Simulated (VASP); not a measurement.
These are PBE GGA, VASP's PBE PAW potentials (set 64) (plane waves; VASP) values and carry that method's errors.

VASP input:

**POSCAR**
```
GaSe
1
    3.8186689921     0.0000000292     0.0000000000
   -1.9093339458     3.3070642918    -0.0000000000
    0.0000000000    -0.0000000000    17.5388064893
Ga Se
4 4
Direct
  0.3333330000   0.6666670000   0.1796354483
  0.6666670000   0.3333330000   0.6796354483
  0.6666670000   0.3333330000   0.8203645517
  0.3333330000   0.6666670000   0.3203645517
  0.3333330000   0.6666670000   0.6129516630
  0.6666670000   0.3333330000   0.1129516630
  0.6666670000   0.3333330000   0.3870483370
  0.3333330000   0.6666670000   0.8870483370
```

**INCAR**
```
! general
SYSTEM  = GaSe
PREC    = Accurate
ENCUT   = 400
LREAL   = .FALSE.
LASPH   = .TRUE.   ! aspherical one-centre terms

! electronic loop
EDIFF   = 1E-6   ! SCF stop (eV)
NELM    = 100
ALGO    = Normal   ! blocked Davidson
LMAXMIX = 4

! smearing
ISMEAR  = 0   ! Gaussian
SIGMA   = 0.05

! functional
GGA     = PE

! output
LWAVE   = .FALSE.
LCHARG  = .TRUE.
```

### KPOINTS
```
Automatic mesh
0
Gamma
6 6 2
0 0 0
```

POTCAR, in this order: Ga_d Se (PBE.64 set). Program: vasp_std.

Q: What will the output report for the number of irreducible k-points (NKPTS), largest plane-wave count, number of space-group operations, FFT grid (NGX, NGY, NGZ)?

A: 
```yaml
number of irreducible k-points (NKPTS): 14
largest_plane_wave_count: 4066
number_of_space_group_operations: 24
FFT grid (NGX, NGY, NGZ): 28 × 28 × 120
```

The structure was generated: GaSe was put into the beta-GaS type (P6_3/mmc), a phase also known from measurement. It was relaxed first, which changed the volume by +23 %.
